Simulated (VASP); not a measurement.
Level of theory: PBE GGA, VASP's PBE PAW potentials (set 64) (plane waves; VASP).

The input files of a VASP run:

**POSCAR**
```
Au16
1
    5.8764807546     0.0000000000     0.0000000000
    0.0000000000     5.8764807546     0.0000000000
    0.0000000000     0.0000000000    20.4913305382
Au
16
Direct
  0.2500000000   0.2500000000   0.3498586725
  0.7500000000   0.2500000000   0.3498586725
  0.2500000000   0.7500000000   0.3498586725
  0.7500000000   0.7500000000   0.3498586725
  0.0000000000   0.0000000000   0.4493423241
  0.5000000000   0.0000000000   0.4493423241
  0.0000000000   0.5000000000   0.4493423241
  0.5000000000   0.5000000000   0.4493423241
  0.2500000000   0.2500000000   0.5506576759
  0.7500000000   0.2500000000   0.5506576759
  0.2500000000   0.7500000000   0.5506576759
  0.7500000000   0.7500000000   0.5506576759
  1.0000000000   1.0000000000   0.6501413275
  0.5000000000   1.0000000000   0.6501413275
  0.0000000000   0.5000000000   0.6501413275
  0.5000000000   0.5000000000   0.6501413275
```

### INCAR
```
SYSTEM = Au16
PREC = Normal
ENCUT = 400
EDIFF = 1E-6
NELM = 100
ALGO = Normal
LREAL = .FALSE.
LASPH = .TRUE.
ISMEAR = 1
SIGMA = 0.1
GGA = PE
LMAXMIX = 6
LWAVE = .FALSE.
LCHARG = .FALSE.
NELMIN = 4
LDIPOL = .TRUE.
IDIPOL = 3
DIPOL = 0.5 0.5 0.5
LVHAR = .TRUE.
LORBIT = 11
```

**KPOINTS**
```
Automatic mesh
0
gamma
 5 5 1
```

POTCAR, in this order: Au (PBE.64 set). Program: vasp_std. Read from the step before: WAVECAR.

What VASP printed:

**OUTCAR**
```
 ion  position               nearest neighbor table
   1  0.250  0.250  0.350-   5 2.91   6 2.91   7 2.91   8 2.91   2 2.94   3 2.94   3 2.94   2 2.94
  LATTYP: Found a simple tetragonal cell.
 ALAT       =     5.8764807546
 C/A-ratio  =     3.4870071721
 Subroutine PRICEL returns following result:
  LATTYP: Found a simple tetragonal cell.
 ALAT       =     2.9382403773
 C/A-ratio  =     6.9740143443
 Subroutine GETGRP returns: Found 16 space group operations
The static configuration has the point symmetry C_4v.
 The point group associated with its full space group is D_4h.
The dynamic configuration has the point symmetry C_4v.
 Subroutine INISYM returns: Found 16 space group operations
 Subroutine IBZKPT returns following result:
 Found      6 irreducible k-points:

 Following reciprocal coordinates:
            Coordinates               Weight
  0.000000  0.000000  0.000000      1.000000
  0.200000  0.000000  0.000000      4.000000
  0.400000  0.000000  0.000000      4.000000
  0.200000  0.200000  0.000000      4.000000
  0.400000  0.200000  0.000000      8.000000
  0.400000  0.400000  0.000000      4.000000
...
```

OSZICAR:
```
       N       E                     dE             d eps       ncg     rms          rms(c)
DAV:   1    -0.477056199828E+02   -0.47706E+02   -0.40066E-04  1269   0.109E-01    0.529E-02
DAV:   2    -0.477054889700E+02    0.13101E-03   -0.40656E-04  1294   0.166E-01    0.457E-02
DAV:   3    -0.477054778516E+02    0.11118E-04   -0.36648E-05  1285   0.564E-02    0.107E-02
DAV:   4    -0.477054796842E+02   -0.18326E-05   -0.87005E-06  1365   0.150E-02    0.341E-03
DAV:   5    -0.477054809517E+02   -0.12676E-05   -0.66160E-07   736   0.667E-03    0.315E-03
DAV:   6    -0.477054839939E+02   -0.30421E-05   -0.22105E-07   753   0.334E-03    0.690E-04
DAV:   7    -0.477054851171E+02   -0.11233E-05   -0.66009E-08   736   0.806E-04    0.457E-04
DAV:   8    -0.477054865188E+02   -0.14017E-05   -0.41403E-08   737   0.791E-04    0.225E-04
DAV:   9    -0.477054874108E+02   -0.89201E-06   -0.36184E-08   744   0.448E-04
   1 F= -.47705487E+02 E0= -.47705140E+02  d E =-.104216E-02
```

OUTCAR:
```
------------------------ aborting loop because EDIFF is reached ----------------------------------------
  FORCE on cell =-STRESS in cart. coord.  units (eV):
  Direction    XX          YY          ZZ          XY          YZ          ZX
  --------------------------------------------------------------------------------------
  Total       -7.2055580     -7.2055580     -0.7770209      0.0000000      0.0000000      0.0000000
  in kB      -16.3144865    -16.3144865     -1.7592944      0.0000000      0.0000000      0.0000000
  external PRESSURE =     -11.4627558 kB  Pullay stress =       0.0000000 kB
  volume of cell :      707.63
      direct lattice vectors                 reciprocal lattice vectors
     5.876480755  0.000000000  0.000000000     0.170169876  0.000000000  0.000000000
     0.000000000  5.876480755  0.000000000     0.000000000  0.170169876  0.000000000
     0.000000000  0.000000000 20.491330538     0.000000000  0.000000000  0.048801126
 POSITION                                       TOTAL-FORCE (eV/Angst)
 -----------------------------------------------------------------------------------
      1.46912      1.46912      7.16907        -0.000000     -0.000000      0.013310
      4.40736      1.46912      7.16907        -0.000000     -0.000000      0.013310
      1.46912      4.40736      7.16907        -0.000000      0.000000      0.013310
      4.40736      4.40736      7.16907        -0.000000     -0.000000      0.013310
      0.00000      0.00000      9.20762         0.000000     -0.000000      0.028878
      2.93824      0.00000      9.20762        -0.000000      0.000000      0.028878
      0.00000      2.93824      9.20762         0.000000     -0.000000      0.028878
      2.93824      2.93824      9.20762        -0.000000     -0.000000      0.028878
      1.46912      1.46912     11.28371         0.000000      0.000000     -0.028878
      4.40736      1.46912     11.28371        -0.000000     -0.000000     -0.028878
      1.46912      4.40736     11.28371         0.000000      0.000000     -0.028878
      4.40736      4.40736     11.28371        -0.000000     -0.000000     -0.028878
      0.00000      0.00000     13.32226         0.000000      0.000000     -0.013310
      2.93824      0.00000     13.32226         0.000000     -0.000000     -0.013310
      0.00000      2.93824     13.32226         0.000000      0.000000     -0.013310
      2.93824      2.93824     13.32226         0.000000      0.000000     -0.013310
 -----------------------------------------------------------------------------------
    total drift:                                0.000000      0.000000      0.000000
  FREE ENERGIE OF THE ION-ELECTRON SYSTEM (eV)
  ---------------------------------------------------
  free  energy   TOTEN  =       -47.7054874108 eV

  energy  without entropy=      -47.7044452500  energy(sigma->0) =      -47.70514002

 total charge

# of ion       s       p       d       tot
------------------------------------------
    1        0.548   0.214   8.790   9.552
    2        0.548   0.214   8.790   9.552
    3        0.548   0.214   8.790   9.552
    4        0.548   0.214   8.790   9.552
    5        0.516   0.317   8.766   9.598
    6        0.516   0.317   8.766   9.598
    7        0.516   0.317   8.766   9.598
    8        0.516   0.317   8.766   9.598
    9        0.516   0.317   8.766   9.598
   10        0.516   0.317   8.766   9.598
   11        0.516   0.317   8.766   9.598
   12        0.516   0.317   8.766   9.598
   13        0.548   0.214   8.790   9.552
   14        0.548   0.214   8.790   9.552
   15        0.548   0.214   8.790   9.552
   16        0.548   0.214   8.790   9.552
--------------------------------------------------
tot          8.508   4.246 140.448 153.202
```
(Selected blocks of OUTCAR.)

The cell is a thin slab with vacuum, built from Au (fcc): (100) face.
